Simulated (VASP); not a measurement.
A convergence study with VASP on Yb (fcc): one setting is varied, all else stays as given below, so the limit is that of these other settings. The cell's lengths are 1 % over those of the tabulated start, so it is off equilibrium.

```yaml
crystal:
  lattice:
    - [0.00000, 2.76740, 2.76740]
    - [2.76740, 0.00000, 2.76740]
    - [2.76740, 2.76740, 0.00000]
  atoms:
    - { symbol: Yb, position: [0.00000, 0.00000, 0.00000] }
```

Calculation: PBE GGA, VASP's PBE PAW potentials (set 64) (plane waves; VASP). The tightest run used: 1000 eV cut-off, 13×13×13 Γ-centred mesh, first-order Methfessel-Paxton smearing of 0.10 eV, potentials Yb_2.

The 4f electrons are frozen in the core of the lanthanide potential, so the 4f levels are missing. No magnetism is lost by this, since the 4f shell of divalent Yb is full.

**Question.** The settings run are ENCUT = 150; ENCUT = 200; ENCUT = 250; ENCUT = 300; ENCUT = 350; ENCUT = 400; ENCUT = 450; ENCUT = 500; ENCUT = 550; ENCUT = 600; ENCUT = 650; ENCUT = 700; ENCUT = 750; ENCUT = 800; ENCUT = 850; ENCUT = 1000. From which on does the stress (every component) stay within 0.2 GPa of the tightest run?

**Answer.** From ENCUT = 200 on: it is off by 0.07 there and by no more than 0.2 in any finer run, while ENCUT = 150 is off by 0.21.
```tsv
setting	E (eV/atom)	pressure (GPa)	plane waves	difference judged (GPa)
ENCUT = 150	-1.4476	-1.02	190	0.21
ENCUT = 200	-1.4549	-0.88	290	0.07
ENCUT = 250	-1.4569	-0.82	388	0.02
ENCUT = 300	-1.4573	-0.82	531	0.02
ENCUT = 350	-1.4575	-0.81	646	0.00
ENCUT = 400	-1.4576	-0.81	787	0.00
ENCUT = 450	-1.4577	-0.81	941	0.00
ENCUT = 500	-1.4577	-0.81	1089	0.00
ENCUT = 550	-1.4577	-0.81	1266	0.00
ENCUT = 600	-1.4577	-0.81	1431	0.00
ENCUT = 650	-1.4577	-0.81	1639	0.00
ENCUT = 700	-1.4577	-0.81	1810	0.00
ENCUT = 750	-1.4577	-0.81	1996	0.00
ENCUT = 800	-1.4577	-0.81	2196	0.00
ENCUT = 850	-1.4577	-0.81	2421	0.00
ENCUT = 1000	-1.4577	-0.81	3071	0.00
```

Left out are rungs that failed or repeat a setting and relaxations that didn't move; long series are thinned to 24 rows.

The compound is Yb in the fcc structure. The cell was not relaxed at this level.
